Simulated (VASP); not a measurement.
# A VASP study of YSi2Ni2 (PBEsol): structure first, properties next, part 4 of 8

Wanted: the relaxed cell of YSi2Ni2 and its properties. The start is a cell from a database of measured crystal structures.

VASP 6.6.1, plane waves and PAW; the level of theory is named at each step.

Still holding for the runs below: The k-mesh is coarse for a metal.

So far. Step 6 (Magnetic order: antiferromagnetic, q = (1/2, 0, 0)): The energy lies -0.0 meV an atom from the first pattern, a difference of sampling, since both runs hold the same state. The moments fall under 0.1 μB, and the mesh shows no gap. Step 7 (The orders side by side): All patterns lost their moments. Runs that ended non-magnetic differ by up to 1.4 meV an atom among themselves, which is the error from the unlike meshes of the cells. The session goes on with moments started at or near zero.

## Step 8: Relaxing cell and atoms (PBEsol)

This step: PBEsol, zero-moment start; plane waves and PAW (Y_sv, Si, Ni) (VASP 6.6.1).

System of this step: YSi2Ni2. It takes space group I4/mmm (No. 139, tetragonal). The conventional cell has a = 3.959 Å, b = 3.959 Å, c = 9.550 Å, α = 90.00°, β = 90.00°, γ = 90.00°. Nearest to Y lie 10 Si at 3.06 to 3.53 Å and 8 Ni at 3.10 Å. Nearest to Si lie 4 Ni at 2.29 Å and 1 Si at 2.48 Å and 5 Y at 3.06 to 3.53 Å. Nearest to Ni lie 4 Si at 2.29 Å and 4 Ni at 2.80 Å and 4 Y at 3.10 Å. Farther neighbours are not listed.

The start need not lie at this functional's minimum. ISIF = 3 frees volume, shape and positions, and EDIFFG sets the threshold on forces and stress at which the search stops.

INCAR reads:

```
SYSTEM = YSi2Ni2
PREC = Accurate
ENCUT = 400
EDIFF = 1E-06
NELM = 100
ISMEAR = 1
SIGMA = 0.2
LREAL = .FALSE.
ALGO = Normal
GGA = PS
NBANDS = 28
ISPIN = 2
MAGMOM = 0 0 0 0 0
LASPH = .TRUE.
LMAXMIX = 4
LORBIT = 11
LWAVE = .FALSE.
LCHARG = .FALSE.
KPAR = 8
IBRION = 2
NSW = 60
ISIF = 3
EDIFFG = -0.01
```

POSCAR reads:

```
YSi2Ni2
1.0
   -3.9590000000      0.0000000000      0.0000000000
    0.0000000000      3.9590000000      0.0000000000
    1.9795000000     -1.9795000000     -4.7750000000
Y Si Ni
1 2 2
Direct
    0.0000000000      0.0000000000      0.0000000000
    0.6300000000      0.6300000000      0.2600000000
    0.3700000000      0.3700000000      0.7400000000
    0.7500000000      0.2500000000      0.5000000000
    0.2500000000      0.7500000000      0.5000000000
```

KPOINTS reads:

```
Automatic mesh
0
Gamma
6 6 6
0 0 0
```

PAW data sets: Y_sv, Si and Ni (PBE family, release 64).

Started as:

```console
$ mpirun -np 8 vasp_std
```

Log:

```text
[... set-up lines as in an earlier step ...]
 entering main loop
       N       E                     dE             d eps       ncg     rms          rms(c)
DAV:   1     0.207082649381E+03    0.20708E+03   -0.14837E+04  3360   0.124E+03
DAV:   2    -0.252781257391E+02   -0.23236E+03   -0.22374E+03  3412   0.307E+02
DAV:   3    -0.390858049429E+02   -0.13808E+02   -0.13445E+02  4116   0.809E+01
DAV:   4    -0.397278907291E+02   -0.64209E+00   -0.63749E+00  5284   0.148E+01
DAV:   5    -0.397388974265E+02   -0.11007E-01   -0.10999E-01  4236   0.181E+00    0.396E+01
DAV:   6    -0.488701706892E+02   -0.91313E+01   -0.10147E+02  4012   0.148E+02    0.353E+01
DAV:   7    -0.351009960810E+02    0.13769E+02   -0.37716E+01  4280   0.976E+01    0.151E+01
DAV:   8    -0.359521249537E+02   -0.85113E+00   -0.79789E+00  5384   0.272E+01    0.156E+01
DAV:   9    -0.352111675510E+02    0.74096E+00   -0.35072E+00  4404   0.258E+01    0.449E+00
DAV:  10    -0.352085781373E+02    0.25894E-02   -0.14934E-01  4256   0.338E+00    0.181E+00
DAV:  11    -0.352046019897E+02    0.39761E-02   -0.73291E-03  5168   0.771E-01    0.835E-01
DAV:  12    -0.352012102892E+02    0.33917E-02   -0.50578E-03  5064   0.905E-01    0.202E-01
DAV:  13    -0.352011044953E+02    0.10579E-03   -0.92747E-04  5164   0.192E-01    0.116E-01
DAV:  14    -0.352010742403E+02    0.30255E-04   -0.33853E-05  5040   0.601E-02    0.912E-02
DAV:  15    -0.352010405886E+02    0.33652E-04   -0.25731E-05  5148   0.623E-02    0.427E-02
DAV:  16    -0.352010270078E+02    0.13581E-04   -0.32899E-05  5140   0.714E-02    0.786E-03
DAV:  17    -0.352010273921E+02   -0.38430E-06   -0.39769E-06  3616   0.108E-02
   1 F= -.35201027E+02 E0= -.35202181E+02  d E =-.352010E+02  mag=    -0.0000
 curvature:   0.00 expect dE= 0.000E+00 dE for cont linesearch  0.000E+00
 trial: gam= 0.00000 g(F)=  0.543E-02 g(S)=  0.867E-01 ort = 0.000E+00 (trialstep = 0.100E+01)
 search vector abs. value=  0.922E-01
 bond charge predicted
       N       E                     dE             d eps       ncg     rms          rms(c)
DAV:   1    -0.369340552074E+02   -0.17330E+01   -0.16858E+01  4084   0.505E+01    0.146E+01
DAV:   2    -0.417743703568E+02   -0.48403E+01   -0.43337E+01  4128   0.101E+02    0.219E+01
DAV:   3    -0.352222308858E+02    0.65521E+01   -0.15409E+01  4192   0.664E+01    0.365E+00
DAV:   4    -0.352268534780E+02   -0.46226E-02   -0.18867E+00  5204   0.102E+01    0.205E+00
DAV:   5    -0.352116069111E+02    0.15247E-01   -0.14155E-01  5132   0.251E+00    0.196E+00
DAV:   6    -0.352157473145E+02   -0.41404E-02   -0.89809E-03  4540   0.669E-01    0.135E+00
DAV:   7    -0.352154911655E+02    0.25615E-03   -0.20149E-02  5744   0.156E+00    0.467E-01
DAV:   8    -0.352153709951E+02    0.12017E-03   -0.12808E-03  3992   0.214E-01    0.287E-01
DAV:   9    -0.352153309930E+02    0.40002E-04   -0.23623E-04  4776   0.988E-02    0.897E-02
DAV:  10    -0.352153370530E+02   -0.60600E-05   -0.17567E-04  5800   0.123E-01    0.402E-02
DAV:  11    -0.352153356001E+02    0.14529E-05   -0.15161E-05  4848   0.276E-02    0.190E-02
DAV:  12    -0.352153350343E+02    0.56576E-06   -0.73134E-07  2196   0.117E-02
   2 F= -.35215335E+02 E0= -.35217036E+02  d E =-.143076E-01  mag=    -0.0000
[...]
3 F= -.35229521E+02 E0= -.35231019E+02  d E =-.284936E-01  mag=    -0.0000
[...]
4 F= -.35233646E+02 E0= -.35235631E+02  d E =-.412498E-02  mag=     0.0000
 trial-energy change:   -0.004125  1 .order   -0.004080   -0.008341    0.000181
 step:   0.9009(harm=  0.9003)  dis= 0.01209  next Energy=   -35.233648 (dE=-0.413E-02)
 bond charge predicted
       N       E                     dE             d eps       ncg     rms          rms(c)
DAV:   1    -0.352336492487E+02   -0.32375E-05   -0.11216E-04  3520   0.622E-02    0.105E-02
DAV:   2    -0.352336485842E+02    0.66453E-06   -0.73908E-06  4568   0.289E-02
   5 F= -.35233649E+02 E0= -.35235624E+02  d E =-.412763E-02  mag=    -0.0000
 curvature:  -0.50 expect dE=-0.249E-04 dE for cont linesearch -0.478E-06
 trial: gam= 0.01632 g(F)=  0.742E-05 g(S)=  0.421E-04 ort =-0.982E-04 (trialstep = 0.916E+00)
 search vector abs. value=  0.490E-04
 reached required accuracy - stopping structural energy minimisation
```

Elapsed: 86 s, on 8 MPI ranks of Intel Xeon Platinum 8259CL at 2.50GHz (Skylake/Cascade Lake), shared host; peak memory 2.2 GiB.

OUTCAR, selected parts (step 8):

```text
   NELECT =      39.0000    total number of electrons

 E-fermi :   7.9954

 spin component 1
 k-point     1 :       0.0000    0.0000    0.0000
  band No.  band energies     occupation
    ...
     16       6.5000      1.00000
     17       6.6621      1.00000
     18       6.6621      1.00000
     19       7.1405      1.00000
     20       7.4466      1.00036
     21       9.8921     -0.00000
     22       9.8921     -0.00000
     23      11.0700     -0.00000
     24      11.5756     -0.00000
     25      12.6031      0.00000
    ...

 k-point     2 :       0.1667    0.0000    0.0000
  band No.  band energies     occupation
    ...
     16       6.3851      1.00000
     17       6.3971      1.00000
     18       6.6038      1.00000
     19       7.4142      1.00016
     20       7.6288      1.01319
     21       9.0881     -0.00000
     22       9.8527     -0.00000
     23      11.8090     -0.00000
     24      12.3563      0.00000
     25      12.7286      0.00000
    ...

  Total       -0.0316466     -0.0316466      0.0486148      0.0000000      0.0000000     -0.0000000
  in kB       -0.6975566     -0.6975566      1.0715689      0.0000000      0.0000000     -0.0000000
  external PRESSURE =      -0.1078481 kB  Pullay stress =       0.0000000 kB

 POSITION                                       TOTAL-FORCE (eV/Angst)
 -----------------------------------------------------------------------------------
     -0.00000      0.00000     -0.00000        -0.000000      0.000000      0.000000
     -1.96706      1.96706     -1.20237        -0.000000      0.000000      0.008770
      0.00000     -0.00000     -3.49402         0.000000     -0.000000     -0.008770
     -1.96706      0.00000     -2.34819         0.000000     -0.000000     -0.000000
      0.00000      1.96706     -2.34819         0.000000     -0.000000     -0.000000
 -----------------------------------------------------------------------------------
    total drift:                               -0.000000      0.000000     -0.000000

  FREE ENERGIE OF THE ION-ELECTRON SYSTEM (eV)
  ---------------------------------------------------
  free  energy   TOTEN  =       -35.2336485842 eV

  energy  without entropy=      -35.2395761922  energy(sigma->0) =      -35.23562445

 reached required accuracy - stopping structural energy minimisation

 magnetization (x)
# of ion       s       p       d       f       tot
--------------------------------------------------
    1       -0.000  -0.000   0.000  -0.000  -0.000
    2        0.000   0.000   0.000   0.000   0.000
    3        0.000   0.000   0.000   0.000   0.000
    4        0.000   0.000   0.000   0.000   0.000
    5        0.000   0.000   0.000   0.000   0.000
--------------------------------------------------
tot         -0.000   0.000   0.000  -0.000   0.000

[... 7 parts as in an earlier step ...]

[... 10 further parts left out ...]
```

CONTCAR:

```
YSi2Ni2
   1.00000000000000
    -3.9341178469593219    0.0000000000000000   -0.0000000000000000
     0.0000000000000000    3.9341178469593219    0.0000000000000000
     1.9670589234796609   -1.9670589234796609   -4.6963895676073770
  Y               Si              Ni
     1     2     2
Direct
     0.0000000000000000    0.0000000000000000    0.0000000000000000
     0.6280099780427552    0.6280099780427552    0.2560199560855032
     0.3719900219572448    0.3719900219572448    0.7439800439144968
     0.7500000000000000    0.2500000000000000    0.5000000000000000
     0.2500000000000000    0.7500000000000000    0.5000000000000000
```

This run allows spin, but its moments start at zero, where symmetry between the spins tends to hold them, although Ni can carry a moment. Its electron count is odd, so without a moment it is a metal by construction. The run keeps the 16 symmetry operations of its start, so it cannot find a distortion of lower symmetry.

Relaxation path:

```tsv
step	energy less that of the first step (eV)	largest force (eV/Å)	pressure (GPa)	volume (Å³)
1	0.0000	0.2372	-3.62	74.84
2	-0.0143	0.2430	3.69	71.24
3	-0.0285	0.2508	0.45	72.67
4	-0.0326	0.0031	0.15	72.69
5	-0.0326	0.0088	-0.01	72.69
```

```tsv
conventional cell, symmetrised	before	after	change
a (Å)	3.959	3.934	-0.6 %
b (Å)	3.959	3.934	-0.6 %
c (Å)	9.550	9.393	-1.6 %
volume (Å³/atom)	14.97	14.54	-2.9 %
```

The atoms that moved most (Å, as changes of fractional coordinates times the final cell):

```tsv
atom	dx	dy	dz	length
Si2	0.000	0.000	0.019	0.019
Si3	0.000	0.000	-0.019	0.019
```

Final coordinates:

```xyz
5
Lattice="-3.9341 0.0000 0.0000 0.0000 3.9341 0.0000 1.9671 -1.9671 -4.6964" Properties=species:S:1:pos:R:3 pbc="T T T"
Y     0.0000    0.0000    0.0000
Si   -1.9671    1.9671   -1.2024
Si    0.0000    0.0000   -3.4940
Ni   -1.9671    0.0000   -2.3482
Ni    0.0000    1.9671   -2.3482
```

This step gave:

```yaml
electrons: 39
bands: 28
irreducible_k_points: 30
symmetry_operations: 16
free_energy_toten: -35.23 eV
energy_at_zero_smearing: -35.24 eV
fermi_energy: 7.995 eV
pressure: -0.01078 GPa
scf_cycles_over_all_ionic_steps: 49
```

It ends with a largest force of 0.009 eV/Å and a pressure of -0.01 GPa.

## Step 9: Second relaxation

The basis stayed that of the start cell while the cell moved. A rerun from the cell reached resets it; the error of the finite cutoff stays.

INCAR is that of step 8.

POSCAR reads:

```
YSi2Ni2
1.0
   -3.9341178470      0.0000000000      0.0000000000
    0.0000000000      3.9341178470      0.0000000000
    1.9670589235     -1.9670589235     -4.6963895676
Y Si Ni
1 2 2
Direct
    0.0000000000      0.0000000000      0.0000000000
    0.6280099780      0.6280099780      0.2560199561
    0.3719900220      0.3719900220      0.7439800439
    0.7500000000      0.2500000000      0.5000000000
    0.2500000000      0.7500000000      0.5000000000
```

KPOINTS is that of step 8.

Started as:

```console
$ mpirun -np 8 vasp_std
```

Log:

```text
[... set-up lines as in an earlier step ...]
 entering main loop
       N       E                     dE             d eps       ncg     rms          rms(c)
DAV:   1     0.212319249649E+03    0.21232E+03   -0.14828E+04  3360   0.125E+03
DAV:   2    -0.247877469936E+02   -0.23711E+03   -0.22814E+03  3404   0.311E+02
DAV:   3    -0.391995246358E+02   -0.14412E+02   -0.13995E+02  4116   0.832E+01
DAV:   4    -0.398628125951E+02   -0.66329E+00   -0.65904E+00  5272   0.152E+01
DAV:   5    -0.398750600766E+02   -0.12247E-01   -0.12241E-01  4236   0.188E+00    0.417E+01
DAV:   6    -0.491135295624E+02   -0.92385E+01   -0.10251E+02  3972   0.151E+02    0.358E+01
DAV:   7    -0.351036201797E+02    0.14010E+02   -0.39301E+01  4272   0.100E+02    0.156E+01
DAV:   8    -0.359977673606E+02   -0.89415E+00   -0.79325E+00  5336   0.268E+01    0.160E+01
DAV:   9    -0.352416749335E+02    0.75609E+00   -0.35012E+00  4416   0.261E+01    0.458E+00
DAV:  10    -0.352368128177E+02    0.48621E-02   -0.15348E-01  4440   0.366E+00    0.179E+00
DAV:  11    -0.352347813520E+02    0.20315E-02   -0.66167E-03  5044   0.509E-01    0.855E-01
DAV:  12    -0.352311238089E+02    0.36575E-02   -0.59294E-03  4988   0.103E+00    0.183E-01
DAV:  13    -0.352310754648E+02    0.48344E-04   -0.87427E-04  4316   0.169E-01    0.109E-01
DAV:  14    -0.352310548131E+02    0.20652E-04   -0.37269E-05  5156   0.581E-02    0.889E-02
DAV:  15    -0.352310190082E+02    0.35805E-04   -0.38805E-05  4964   0.807E-02    0.271E-02
DAV:  16    -0.352310139097E+02    0.50985E-05   -0.16654E-05  5320   0.417E-02    0.712E-03
DAV:  17    -0.352310139180E+02   -0.83269E-08   -0.11698E-06  2148   0.734E-03
   1 F= -.35231014E+02 E0= -.35232990E+02  d E =-.352310E+02  mag=    -0.0000
 curvature:   0.00 expect dE= 0.000E+00 dE for cont linesearch  0.000E+00
 trial: gam= 0.00000 g(F)=  0.637E-05 g(S)=  0.222E-03 ort = 0.000E+00 (trialstep = 0.100E+01)
 search vector abs. value=  0.228E-03
 bond charge predicted
       N       E                     dE             d eps       ncg     rms          rms(c)
DAV:   1    -0.352347445224E+02   -0.37306E-02   -0.39803E-02  3812   0.251E+00    0.638E-01
DAV:   2    -0.352437891743E+02   -0.90447E-02   -0.84454E-02  4172   0.446E+00    0.101E+00
DAV:   3    -0.352310636147E+02    0.12726E-01   -0.41345E-02  4144   0.319E+00    0.128E-01
DAV:   4    -0.352309601540E+02    0.10346E-03   -0.15521E-03  4388   0.239E-01    0.100E-01
DAV:   5    -0.352309510249E+02    0.91292E-05   -0.90325E-05  4816   0.712E-02    0.837E-02
DAV:   6    -0.352309504145E+02    0.61042E-06   -0.18055E-05  5408   0.255E-02    0.289E-02
DAV:   7    -0.352309469971E+02    0.34174E-05   -0.86819E-06  4424   0.421E-02    0.545E-03
DAV:   8    -0.352309469912E+02    0.58672E-08   -0.21113E-06  2808   0.108E-02
   2 F= -.35230947E+02 E0= -.35232903E+02  d E =0.669268E-04  mag=    -0.0000
 trial-energy change:    0.000067  1 .order    0.000048   -0.000228    0.000324
 step:   0.3651(harm=  0.4135)  dis= 0.00014  next Energy=   -35.231055 (dE=-0.407E-04)
 bond charge predicted
       N       E                     dE             d eps       ncg     rms          rms(c)
DAV:   1    -0.352325644777E+02   -0.16175E-02   -0.16001E-02  3876   0.159E+00    0.408E-01
DAV:   2    -0.352362555988E+02   -0.36911E-02   -0.34170E-02  4160   0.285E+00    0.636E-01
DAV:   3    -0.352310681769E+02    0.51874E-02   -0.16629E-02  4144   0.204E+00    0.751E-02
DAV:   4    -0.352310431383E+02    0.25039E-04   -0.65542E-04  4288   0.133E-01    0.698E-02
DAV:   5    -0.352310387773E+02    0.43611E-05   -0.43604E-05  4976   0.554E-02    0.574E-02
DAV:   6    -0.352310403469E+02   -0.15696E-05   -0.53772E-06  4432   0.138E-02    0.292E-02
DAV:   7    -0.352310391446E+02    0.12023E-05   -0.68926E-06  4472   0.373E-02    0.301E-03
DAV:   8    -0.352310394322E+02   -0.28759E-06   -0.12527E-06  2324   0.666E-03
   3 F= -.35231039E+02 E0= -.35233008E+02  d E =-.255142E-04  mag=    -0.0000
 curvature:  -0.21 expect dE=-0.296E-05 dE for cont linesearch -0.431E-06
 trial: gam=-0.03280 g(F)=  0.145E-05 g(S)=  0.130E-04 ort = 0.219E-04 (trialstep = 0.873E+00)
 search vector abs. value=  0.132E-04
 reached required accuracy - stopping structural energy minimisation
```

It took 61 s on 8 MPI ranks; peak memory 2.1 GiB; 8 min of CPU time.

From OUTCAR (step 9):

```text
   ENCUT  =  400.0 eV  29.40 Ry    5.42 a.u.   6.42  6.42  8.90*2*pi/ulx,y,z

   NELECT =      39.0000    total number of electrons

 E-fermi :   7.9856

 spin component 1
 k-point     1 :       0.0000    0.0000    0.0000
  band No.  band energies     occupation
    ...
     16       6.4926      1.00000
     17       6.6548      1.00000
     18       6.6548      1.00000
     19       7.1325      1.00000
     20       7.4390      1.00038
     21       9.8808     -0.00000
     22       9.8808     -0.00000
     23      11.0591     -0.00000
     24      11.5645     -0.00000
     25      12.5902      0.00000
    ...

 k-point     2 :       0.1667    0.0000    0.0000
  band No.  band energies     occupation
    ...
     16       6.3779      1.00000
     17       6.3889      1.00000
     18       6.5950      1.00000
     19       7.4058      1.00016
     20       7.6202      1.01341
     21       9.0778     -0.00000
     22       9.8419     -0.00000
     23      11.7968     -0.00000
     24      12.3437      0.00000
     25      12.7163      0.00000
    ...

  Total       -0.0135823     -0.0135823      0.0312085      0.0000000     -0.0000000      0.0000000
  in kB       -0.2991177     -0.2991177      0.6872900      0.0000000     -0.0000000      0.0000000
  external PRESSURE =       0.0296849 kB  Pullay stress =       0.0000000 kB

 POSITION                                       TOTAL-FORCE (eV/Angst)
 -----------------------------------------------------------------------------------
     -0.00000      0.00000     -0.00000         0.000000     -0.000000      0.000000
     -1.96751      1.96751     -1.20273         0.000000     -0.000000      0.003877
     -0.00000      0.00000     -3.49564        -0.000000      0.000000     -0.003877
     -1.96751      0.00000     -2.34919        -0.000000      0.000000      0.000000
      0.00000      1.96751     -2.34919        -0.000000      0.000000      0.000000
 -----------------------------------------------------------------------------------
    total drift:                               -0.000000      0.000000     -0.000000

  FREE ENERGIE OF THE ION-ELECTRON SYSTEM (eV)
  ---------------------------------------------------
  free  energy   TOTEN  =       -35.2310394322 eV

  energy  without entropy=      -35.2369441220  energy(sigma->0) =      -35.23300766

 magnetization (x)
# of ion       s       p       d       f       tot
--------------------------------------------------
    1       -0.000  -0.000   0.000  -0.000  -0.000
    2        0.000   0.000   0.000   0.000   0.000
    3        0.000   0.000   0.000   0.000   0.000
    4        0.000  -0.000  -0.000   0.000  -0.000
    5        0.000  -0.000  -0.000   0.000  -0.000
--------------------------------------------------
tot         -0.000  -0.000   0.000  -0.000  -0.000

[... 4 parts as in an earlier step ...]

[... 13 further parts left out ...]
```

CONTCAR:

```
YSi2Ni2
   1.00000000000000
    -3.9350281853097204    0.0000000000000000   -0.0000000000000000
     0.0000000000000000    3.9350281853097204    0.0000000000000000
     1.9675140926548602   -1.9675140926548602   -4.6983709717363533
  Y               Si              Ni
     1     2     2
Direct
     0.0000000000000000    0.0000000000000000    0.0000000000000000
     0.6279947127225971    0.6279947127225971    0.2559894255451888
     0.3720052872774030    0.3720052872774030    0.7440105744548112
     0.7500000000000000    0.2500000000000000    0.5000000000000000
     0.2500000000000000    0.7500000000000000    0.5000000000000000
```

Little changed from the start: no atom moved by 0.005 Å and no cell edge by 0.1 %.

Numbers from this step:

| Quantity | Value |
| --- | --- |
| energy at zero smearing | -35.23 eV |
| Fermi energy | 7.986 eV |
| pressure | 0.002968 GPa |
| SCF cycles over all ionic steps | 33 |

It ends with a largest force of 0.004 eV/Å and a pressure of 0.00 GPa. The volume moved by only 0.09 %, so the volume is settled.

(Part 4 of 8 ends here.)

[Lines on the potential files, build, host, timing and source positions are cut from VASP's logs without a mark.]

[Logs are printed without paths, hosts, clocks, repeated set-up lines and the standing remarks that a program may print on its own settings, such as how far it seeks lower states.]

[Hosts, paths, dates, database ids (printed as entryN), source tags and the programs' standing remarks are cut or masked in the printed files.]

[A measured line is paired with the nearest computed mode of its activity, which favours agreement.]

[In band tables of VASP the shares of atoms and orbitals are scaled to a sum of 1 inside the atoms' spheres.]
